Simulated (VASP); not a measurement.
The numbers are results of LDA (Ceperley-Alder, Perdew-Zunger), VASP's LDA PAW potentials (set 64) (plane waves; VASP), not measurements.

The input files of a VASP run:

### INCAR
```
! general
SYSTEM  = TiO2
PREC    = Accurate
ENCUT   = 620
LREAL   = F
LASPH   = T

! electronic loop
EDIFF   = 1E-6
NELM    = 100
ALGO    = Normal
LMAXMIX = 4

! smearing
ISMEAR  = 0
SIGMA   = 0.05

! ions
IBRION  = 2
NSW     = 40
ISIF    = 3
EDIFFG  = -0.02
PSTRESS = 100

! output
LWAVE   = F
LCHARG  = F
```

**KPOINTS**
```
Automatic mesh
0
Gamma
 8 8 8
```

POSCAR:
```
TiO2
1.0
 -1.8561237406   1.8561237406   4.5932053364
  1.8561237406  -1.8561237406   4.5932053364
  1.8561237406   1.8561237406  -4.5932053364
Ti O
2 4
Cart
  0.0000000000   1.8561237406   2.2966026682
  1.8561237406   1.8561237406  -4.5932053364
  0.0000000000   1.8561237406   0.3496605774
 -0.0000000000   0.0000000000   7.2394685820
  0.0000000000  -0.0000000000   1.9469420908
  0.0000000000   1.8561237406   4.2435447590
```

POTCAR, in this order: Ti_sv O (LDA.64 set). Program: vasp_std.

What VASP printed:

OSZICAR:
```
       N       E                     dE             d eps       ncg     rms          rms(c)
DAV:   1     0.732292449186E+03    0.73229E+03   -0.27799E+04  3304   0.227E+03
DAV:   2     0.578012388295E+02   -0.67449E+03   -0.65306E+03  3480   0.625E+02
DAV:   3    -0.689090250015E+02   -0.12671E+03   -0.12265E+03  5172   0.230E+02
DAV:   4    -0.746212226110E+02   -0.57122E+01   -0.57061E+01  4512   0.524E+01
DAV:   5    -0.748499033269E+02   -0.22868E+00   -0.22863E+00  4656   0.871E+00    0.353E+01
DAV:   6    -0.592050629639E+02    0.15645E+02   -0.10942E+02  4156   0.106E+02    0.125E+01
DAV:   7    -0.588469640621E+02    0.35810E+00   -0.14470E+01  4404   0.316E+01    0.910E+00
DAV:   8    -0.588390681794E+02    0.78959E-02   -0.25957E+00  4380   0.163E+01    0.313E+00
DAV:   9    -0.587473755487E+02    0.91693E-01   -0.92587E-01  4412   0.946E+00    0.105E+00
DAV:  10    -0.587529061665E+02   -0.55306E-02   -0.77293E-02  3816   0.222E+00    0.274E-01
DAV:  11    -0.587515742677E+02    0.13319E-02   -0.98452E-03  4092   0.666E-01    0.579E-02
DAV:  12    -0.587516556221E+02   -0.81354E-04   -0.97367E-04  4828   0.301E-01    0.783E-02
DAV:  13    -0.587516168434E+02    0.38779E-04   -0.36988E-04  4444   0.153E-01    0.113E-02
DAV:  14    -0.587516167424E+02    0.10097E-06   -0.22379E-05  4476   0.423E-02    0.590E-03
DAV:  15    -0.587516164024E+02    0.34004E-06   -0.13561E-06  2300   0.135E-02
   1 F= -.54800870E+02 E0= -.54800870E+02  d E =-.548009E+02
       N       E                     dE             d eps       ncg     rms          rms(c)
DAV:   1    -0.587581018373E+02   -0.64851E-02   -0.31064E-01  3400   0.551E+00    0.464E-01
DAV:   2    -0.587551484287E+02    0.29534E-02   -0.14601E-02  3776   0.122E+00    0.273E-01
DAV:   3    -0.587532788764E+02    0.18696E-02   -0.41248E-03  3844   0.686E-01    0.313E-02
DAV:   4    -0.587533099456E+02   -0.31069E-04   -0.64280E-04  3624   0.267E-01    0.161E-02
DAV:   5    -0.587533088030E+02    0.11425E-05   -0.32136E-05  4592   0.518E-02    0.986E-03
DAV:   6    -0.587533074847E+02    0.13184E-05   -0.62069E-06  3596   0.272E-02    0.294E-03
DAV:   7    -0.587533075244E+02   -0.39745E-07   -0.78106E-07  2100   0.796E-03
   2 F= -.54801714E+02 E0= -.54801714E+02  d E =-.843913E-03
       N       E                     dE             d eps       ncg     rms          rms(c)
DAV:   1    -0.587532795554E+02    0.27929E-04   -0.13321E-03  3440   0.361E-01    0.303E-02
DAV:   2    -0.587532669710E+02    0.12584E-04   -0.61957E-05  3740   0.797E-02    0.178E-02
DAV:   3    -0.587532590039E+02    0.79671E-05   -0.17762E-05  3888   0.450E-02    0.218E-03
DAV:   4    -0.587532591079E+02   -0.10404E-06   -0.26995E-06  2712   0.182E-02
   3 F= -.54801719E+02 E0= -.54801719E+02  d E =-.849001E-03
       N       E                     dE             d eps       ncg     rms          rms(c)
DAV:   1    -0.587529637547E+02    0.29525E-03   -0.31893E-01  3312   0.457E+00    0.226E-01
DAV:   2    -0.587530601783E+02   -0.96424E-04   -0.10613E-02  3876   0.789E-01    0.128E-01
DAV:   3    -0.587527198211E+02    0.34036E-03   -0.86668E-04  3996   0.288E-01    0.335E-02
DAV:   4    -0.587527145827E+02    0.52383E-05   -0.93042E-05  4224   0.817E-02    0.131E-02
DAV:   5    -0.587527143188E+02    0.26392E-06   -0.88180E-06  3752   0.236E-02
   4 F= -.54802578E+02 E0= -.54802578E+02  d E =-.858585E-03
       N       E                     dE             d eps       ncg     rms          rms(c)
DAV:   1    -0.587518462688E+02    0.86831E-03   -0.28705E+00  3304   0.137E+01    0.683E-01
DAV:   2    -0.587526811581E+02   -0.83489E-03   -0.96389E-02  3872   0.237E+00    0.387E-01
DAV:   3    -0.587496343274E+02    0.30468E-02   -0.78591E-03  4080   0.888E-01    0.123E-01
DAV:   4    -0.587495177320E+02    0.11660E-03   -0.11992E-03  4372   0.307E-01    0.424E-02
DAV:   5    -0.587495115815E+02    0.61505E-05   -0.11856E-04  4016   0.898E-02    0.286E-02
DAV:   6    -0.587495099258E+02    0.16557E-05   -0.16088E-05  4120   0.484E-02    0.560E-03
DAV:   7    -0.587495099978E+02   -0.71956E-07   -0.12229E-06  2188   0.985E-03
   5 F= -.54803676E+02 E0= -.54803676E+02  d E =-.195660E-02
       N       E                     dE             d eps       ncg     rms          rms(c)
DAV:   1    -0.587394874673E+02    0.10022E-01   -0.33153E-01  3792   0.581E+00    0.635E-01
DAV:   2    -0.587359428024E+02    0.35447E-02   -0.21801E-02  4376   0.136E+00    0.289E-01
DAV:   3    -0.587348152325E+02    0.11276E-02   -0.81724E-03  3944   0.678E-01    0.884E-02
DAV:   4    -0.587348444433E+02   -0.29211E-04   -0.13889E-03  4336   0.210E-01    0.611E-02
DAV:   5    -0.587348717053E+02   -0.27262E-04   -0.55571E-05  4284   0.754E-02    0.385E-02
DAV:   6    -0.587349245769E+02   -0.52872E-04   -0.12086E-04  5748   0.628E-02    0.183E-02
DAV:   7    -0.587349307465E+02   -0.61696E-05   -0.14524E-05  4140   0.261E-02    0.601E-03
DAV:   8    -0.587349314555E+02   -0.70906E-06   -0.25442E-06  3028   0.151E-02
   6 F= -.54803894E+02 E0= -.54803894E+02  d E =-.218491E-03
```

**OUTCAR**
```
------------------------ aborting loop because EDIFF is reached ----------------------------------------
  FORCE on cell =-STRESS in cart. coord.  units (eV):
  Direction    XX          YY          ZZ          XY          YZ          ZX
  --------------------------------------------------------------------------------------
  Total        4.0219521      4.0219521      4.0420185      0.0000000      0.0000000      0.0000000
  in kB      102.3127505    102.3127505    102.8232102      0.0000000      0.0000000      0.0000000
  external PRESSURE =       2.4829037 kB  Pullay stress =     100.0000000 kB
  volume of cell :       62.98
      direct lattice vectors                 reciprocal lattice vectors
    -1.862942076  1.862942076  4.536898112     0.000000000  0.268392671  0.110207456
     1.862942076 -1.862942076  4.536898112     0.268392671  0.000000000  0.110207456
     1.862942076  1.862942076 -4.536898112     0.268392671  0.268392671  0.000000000
 POSITION                                       TOTAL-FORCE (eV/Angst)
 -----------------------------------------------------------------------------------
      0.00000      1.86294      2.26845         0.000000      0.000000      0.000000
      1.86294      1.86294     -4.53690         0.000000      0.000000      0.000000
      0.00000      1.86294      0.32880        -0.000000      0.000000     -0.005647
      0.00000      0.00000      7.13415         0.000000     -0.000000     -0.005647
      1.86294      1.86294     -2.59725         0.000000     -0.000000      0.005647
      0.00000      1.86294      4.20809        -0.000000      0.000000      0.005647
 -----------------------------------------------------------------------------------
    total drift:                               -0.000000      0.000000      0.000000
  FREE ENERGIE OF THE ION-ELECTRON SYSTEM (eV)
  ---------------------------------------------------
  free  energy   TOTEN  =       -58.7349314555 eV

  energy  without entropy=      -58.7349314555  energy(sigma->0) =      -58.73493146
  enthalpy is  TOTEN    =       -54.8038943921 eV   P V=        3.9310370634

 reached required accuracy - stopping structural energy minimisation
```
(Selected blocks of OUTCAR.)

**CONTCAR**
```
TiO2
   1.00000000000000
    -1.8629420761924171    1.8629420761924171    4.5368981118197853
     1.8629420761924171   -1.8629420761924171    4.5368981118197853
     1.8629420761924171    1.8629420761924171   -4.5368981118197853
  Ti              O
     2     4
Direct
     0.7500000000000000    0.2500000000000000    0.5000000000000000
     0.0000000000000000    0.0000000000000000    1.0000000000000000
     0.5362367309133822    0.0362367309133822    0.5000000000000000
     0.7862367309133822    0.7862367309133822    0.0000000000000000
     0.2137632690866178    0.2137632690866178    1.0000000000000000
     0.9637632690866178    0.4637632690866177    0.5000000000000000
```

The compound is TiO2 in the anatase structure, one of several forms; rutile is the usual stable one. This run relaxes it under an external pressure of 10 GPa. Symmetry was kept, so distortions that lower it aren't found.
